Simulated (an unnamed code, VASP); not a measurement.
# Os (ladder Os chain) in two plane-wave programs, part 2 of 2

One calculation is typed for both programs; each brings its own data sets. How far apart do they land? Of the first pair: The structure shown is the start of the unnamed-code relaxation below; VASP solves that cell, so the two are compared at the walk's first step.

VASP 6.6.1 and the unnamed code.

So far: Starting point; the unnamed code: relaxation, PBE; VASP: single point, PBE, start cell, pair 1.

## 3. VASP: single point, PBE, start cell, pair 1 (continued)

Level of this step: PBE, spin-polarised from a ferromagnetic start; plane waves and PAW (Os) (VASP).

Numbers of over 12 decimals in the logs are rounded to 6 here.

Parts of OUTCAR (step 3):

```text
ion  position               nearest neighbor table
   1  0.366  0.500  0.000-   2 2.79   2 2.79
   2  0.634  0.500  0.500-   1 2.79   1 2.79

  LATTYP: Found a simple orthorhombic cell.
 ALAT       =     2.8180800000
 B/A-ratio  =     2.6613864759
 C/A-ratio  =     3.1936637711

 Subroutine GETGRP returns: Found  8 space group operations
 (whereof  4 operations were pure point group operations)

The static configuration has the point symmetry C_2v.
 The point group associated with its full space group is D_2h.

 Found     15 irreducible k-points:

   k-points           NKPTS =     15   k-points in BZ     NKDIM =     15   number of bands    NBANDS=     16

   dimension x,y,z NGX =    70 NGY =   56 NGZ =   24
   dimension x,y,z NGXF=   140 NGYF=  112 NGZF=   48

   ENCUT  =  520.0 eV  38.22 Ry    6.18 a.u.  16.73 13.95  5.24*2*pi/ulx,y,z

   NELECT =      16.0000    total number of electrons

 k-points in reciprocal lattice and weights: Automatic mesh
   0.00000000  0.00000000  0.00000000       0.034
   0.00000000  0.00000000  0.03448276       0.069
   0.00000000  0.00000000  0.06896552       0.069
   0.00000000  0.00000000  0.10344828       0.069
   0.00000000  0.00000000  0.13793103       0.069
   0.00000000  0.00000000  0.17241379       0.069
   0.00000000  0.00000000  0.20689655       0.069
   0.00000000  0.00000000  0.24137931       0.069
   0.00000000  0.00000000  0.27586207       0.069
[...]
0.00000000  0.00000000  0.44827586       0.069
   0.00000000  0.00000000  0.48275862       0.069

 average (electrostatic) potential at core
       1 -54.5520       2 -54.5520

 E-fermi :  -2.6803

 spin component 1
 k-point     1 :       0.0000    0.0000    0.0000
  band No.  band energies     occupation
    ...
      6      -4.3336      1.00000
      7      -3.8428      1.00000
      8      -3.6624      1.00000
      9      -3.4322      1.00000
     10      -2.8639      0.97517
     11      -2.4709      0.01492
     12      -1.5643      0.00000
     13      -1.0264      0.00000
     14      -0.9337      0.00000
     15       1.6972      0.00000
    ...

 k-point     2 :       0.0000    0.0000    0.0345
  band No.  band energies     occupation
    ...
      6      -4.3272      1.00000
      7      -3.8536      1.00000
      8      -3.8348      1.00000
      9      -3.2661      0.99999
     10      -2.8898      0.98507
     11      -2.5558      0.07648
     12      -1.7432      0.00000
     13      -0.9372      0.00000
     14      -0.7514      0.00000
     15       1.7320      0.00000
    ...

 k-point     3 :       0.0000    0.0000    0.0690
  band No.  band energies     occupation
    ...
      7      -4.0878      1.00000
      8      -3.8890      1.00000
      9      -3.0289      0.99906
     10      -2.9602      0.99630
     11      -2.7649      0.84433
     12      -2.0616      0.00000
     13      -0.7136      0.00000
     14      -0.4198      0.00000
     15       1.8328      0.00000
     16       2.0213      0.00000

 k-point     4 :       0.0000    0.0000    0.1034
  band No.  band energies     occupation
    ...
      7      -4.2561      1.00000
      8      -3.9568      1.00000
      9      -3.0553      0.99945
     10      -3.0296      0.99907
     11      -2.7921      0.90333
     12      -2.3865      0.00280
     13      -0.4194      0.00000
     14      -0.0630      0.00000
     15       1.9907      0.00000
     16       2.1388      0.00000

 k-point     5 :       0.0000    0.0000    0.1379
  band No.  band energies     occupation
    ...
      7      -4.2226      1.00000
      8      -4.0662      1.00000
      9      -3.3085      1.00000
     10      -3.1509      0.99992
     11      -2.6808      0.50240
     12      -2.5603      0.08311
     13      -0.0883      0.00000
     14       0.2981      0.00000
     15       2.1948      0.00000
     16       2.3005      0.00000

 k-point     6 :       0.0000    0.0000    0.1724
  band No.  band energies     occupation
    ...
      7      -4.2194      1.00000
      8      -4.1717      1.00000
      9      -3.5776      1.00000
     10      -3.2298      0.99998
     11      -2.9183      0.99149
     12      -2.3326      0.00095
     13       0.2663      0.00000
     14       0.6613      0.00000
     15       2.4352      0.00000
     16       2.5043      0.00000

  Total       -8.0823757     -0.2254786    -11.9174431      0.0000000      0.0000000      0.0000000
  in kB      -68.0757640     -1.8991479   -100.3775474      0.0000000      0.0000000      0.0000000
  external PRESSURE =     -56.7841531 kB  Pullay stress =       0.0000000 kB

  energy-cutoff  :      520.00
  volume of cell :      190.22
      direct lattice vectors                 reciprocal lattice vectors
     9.000000000  0.000000000  0.000000000     0.111111111  0.000000000  0.000000000
     0.000000000  7.500000000  0.000000000     0.000000000  0.133333333  0.000000000
     0.000000000  0.000000000  2.818080000     0.000000000  0.000000000  0.354851530

 POSITION                                       TOTAL-FORCE (eV/Angst)
 -----------------------------------------------------------------------------------
      3.29616      3.75000      0.00000         3.374677      0.000000      0.000000
      5.70384      3.75000      1.40904        -3.374677      0.000000      0.000000
 -----------------------------------------------------------------------------------
    total drift:                               -0.000000      0.000000      0.000000

  FREE ENERGIE OF THE ION-ELECTRON SYSTEM (eV)
  ---------------------------------------------------
  free  energy   TOTEN  =       -13.3582423341 eV

  energy  without entropy=      -13.3336657829  energy(sigma->0) =      -13.34595406

 total charge
# of ion       s       p       d       tot
------------------------------------------
    1        0.603   0.221   5.742   6.566
    2        0.603   0.221   5.742   6.566
--------------------------------------------------
tot          1.207   0.442  11.483  13.133

 magnetization (x)
# of ion       s       p       d       tot
------------------------------------------
    1        0.099   0.035   2.027   2.161
    2        0.099   0.035   2.027   2.161
--------------------------------------------------
tot          0.197   0.071   4.054   4.322

[... 6 further parts left out ...]
```

## 4. Side by side

Known differences besides the potentials themselves: VASP starts from the moments at which the unnamed code ended; the data sets hold 32 valence electrons in the unnamed code (on its default PAW (the set named soft_2) files) and 16 in VASP; the cutoff is 420 eV in the unnamed code and 520 eV in VASP. Total energies have different zeros and are not compared.

Forces (eV/Å; atoms numbered as in POSCAR):

| atom | unnamed code x, y, z | VASP x, y, z |
| --- | --- | --- |
| Os1 | 3.368, 0.000, 0.000 | 3.375, 0.000, 0.000 |
| Os2 | -3.368, 0.000, 0.000 | -3.375, 0.000, 0.000 |

The forces differ by 3.6 meV/Å r.m.s., which is 0.2 % of the r.m.s. force of 1.948 eV/Å (both taken over all components). Moments aren't recorded for both runs of this pair, so they may hold unlike magnetic states.

## 5. The unnamed code: relaxation, PBE

This run makes the geometry at which the two programs are then compared. The cell compared in this pair holds 169.32 Å³, against 190.22 Å³ for the pair before.

The structure compared here is the end of the unnamed-code relaxation.

This is the run of step 2 again, met here at its other cell.

## 6. VASP: single point, PBE, cell relaxed in part, pair 2

The same cell, functional, mesh and smearing now go to VASP, with its own data sets.

INCAR reads:

```
SYSTEM = Os
PREC = Accurate
ENCUT = 600
EDIFF = 1E-06
NELM = 200
ISMEAR = -1
SIGMA = 0.05
LREAL = .FALSE.
ALGO = Normal
GGA = PE
NBANDS = 16
ISPIN = 2
MAGMOM = 0.4 0.4
LASPH = .TRUE.
LMAXMIX = 4
LORBIT = 11
LWAVE = .FALSE.
LCHARG = .FALSE.
ISIF = 2
GGA_COMPAT = .FALSE.
```

POSCAR reads:

```
Os
1.0
    9.0000000000      0.0000000000      0.0000000000
    0.0000000000      7.5000000000      0.0000000000
    0.0000000000      0.0000000000      2.5084050939
Os
2
Direct
    0.3849762768      0.5000000000      0.0000000000
    0.6150237232      0.5000000000      0.5000000000
```

KPOINTS reads:

```
Automatic mesh
0
Gamma
1 1 29
0 0 0
```

PAW data sets: Os (PBE family, release 64).

Started as:

```
$ mpirun -np 1 vasp_std
```

Log:

```text
[... set-up lines as in an earlier step ...]
 entering main loop
       N       E                     dE             d eps       ncg     rms          rms(c)
DAV:   1     0.934413028516E+02    0.93441E+02   -0.55221E+03   960   0.803E+02
DAV:   2    -0.441535103458E+01   -0.97857E+02   -0.84447E+02  1216   0.198E+02
DAV:   3    -0.159091118100E+02   -0.11494E+02   -0.10627E+02  1368   0.631E+01
DAV:   4    -0.161124560675E+02   -0.20334E+00   -0.20291E+00  1016   0.111E+01
[...]
DAV:  15    -0.150418011072E+02   -0.88657E-05   -0.13466E-05   976   0.285E-02    0.681E-03
DAV:  16    -0.150418032205E+02   -0.21133E-05   -0.15807E-05   960   0.308E-02    0.344E-03
DAV:  17    -0.150418023111E+02    0.90939E-06   -0.77551E-06   992   0.239E-02
   1 F= -.15041802E+02 E0= -.15025916E+02  d E =-.317732E-01  mag=     1.1908
```

From OUTCAR (step 6):

```text
  Total        0.0542866     -0.1949440      0.0108184      0.0000000      0.0000000      0.0000000
  in kB        0.5136906     -1.8446710      0.1023701      0.0000000      0.0000000      0.0000000
  external PRESSURE =      -0.4095368 kB  Pullay stress =       0.0000000 kB

 POSITION                                       TOTAL-FORCE (eV/Angst)
 -----------------------------------------------------------------------------------
      3.46479      3.75000      0.00000         0.050133      0.000000      0.000000
      5.53521      3.75000      1.25420        -0.050133      0.000000      0.000000
 -----------------------------------------------------------------------------------
    total drift:                                0.000000     -0.000000     -0.000000

  FREE ENERGIE OF THE ION-ELECTRON SYSTEM (eV)
  ---------------------------------------------------
  free  energy   TOTEN  =       -15.0418023111 eV

  energy  without entropy=      -15.0100291514  energy(sigma->0) =      -15.02591573

 magnetization (x)
# of ion       s       p       d       tot
------------------------------------------
    1        0.045   0.009   0.463   0.516
    2        0.045   0.009   0.463   0.516
--------------------------------------------------
tot          0.089   0.018   0.926   1.033

[... 1 part as in an earlier step ...]

[... 2 further parts left out ...]
[key lines of the parts left out:]
E-fermi :  -2.5365
```

## 7. Side by side

What differs besides the data sets and the points named for the pairs above, as far as they apply: the data sets hold 32 valence electrons in the unnamed code (on its default PAW (the set named soft_2) files) and 16 in VASP; the cutoff is 420 eV in the unnamed code and 600 eV in VASP; the unnamed code's pressure holds a Pulay correction, VASP's none; site moments are counted in spheres of each program's own size. Total energies have different zeros and are not compared.

Compared:

| quantity | unnamed code | VASP | difference |
| --- | --- | --- | --- |
| pressure (GPa) | 0.00 | -0.04 | +0.04 |
| total moment (μB) | 1.19 | 1.19 | -0.01 |
| moment on Os1 (μB) | 0.40 | 0.52 | -0.12 |
| moment on Os2 (μB) | 0.40 | 0.52 | -0.12 |

Forces (eV/Å; atoms numbered as in POSCAR):

| atom | unnamed code x, y, z | VASP x, y, z |
| --- | --- | --- |
| Os1 | 0.001, 0.000, 0.000 | 0.050, 0.000, 0.000 |
| Os2 | -0.001, 0.000, 0.000 | -0.050, 0.000, 0.000 |

The forces differ by 29 meV/Å r.m.s., where the r.m.s. force is 0.000 eV/Å in the unnamed code and 0.029 eV/Å in VASP: the atoms lie near their places of rest in the unnamed code, so a percentage would say little (all taken over all components).

## 8. Outcome

```yaml
r_m_s_force_difference_single_point_pbe_start_cell_pair_1: 0.18 % of the r.m.s. force
r_m_s_force_difference_single_point_pbe_cell_relaxed_in_part_pair_2: 29 meV/Å
```

In words: The r.m.s. force difference is 29 meV/Å (single point, PBE, cell relaxed in part, pair 2), beyond the 12 meV/Å picked in this series as the mark of a large difference. The data sets hold unlike numbers of valence electrons (32 in the unnamed code and 16 in VASP), so part of the differences may come from the potentials. What causes the difference of the single point, PBE, cell relaxed in part, pair 2 pair stays open here. Such differences can come from data sets, numerical settings and the points named under the comparisons, not from the functional's error against experiment.

[Lines on the potential files, build, host, timing and source positions are cut from VASP's logs without a mark.]

[Logs are printed without paths, hosts, clocks, repeated set-up lines and the standing remarks that a program may print on its own settings, such as how far it seeks lower states.]

[Hosts, paths, dates, database ids (printed as entryN), source tags and the programs' standing remarks are cut or masked in the printed files.]

[VASP runs that did not converge can be left out without a line of their own.]
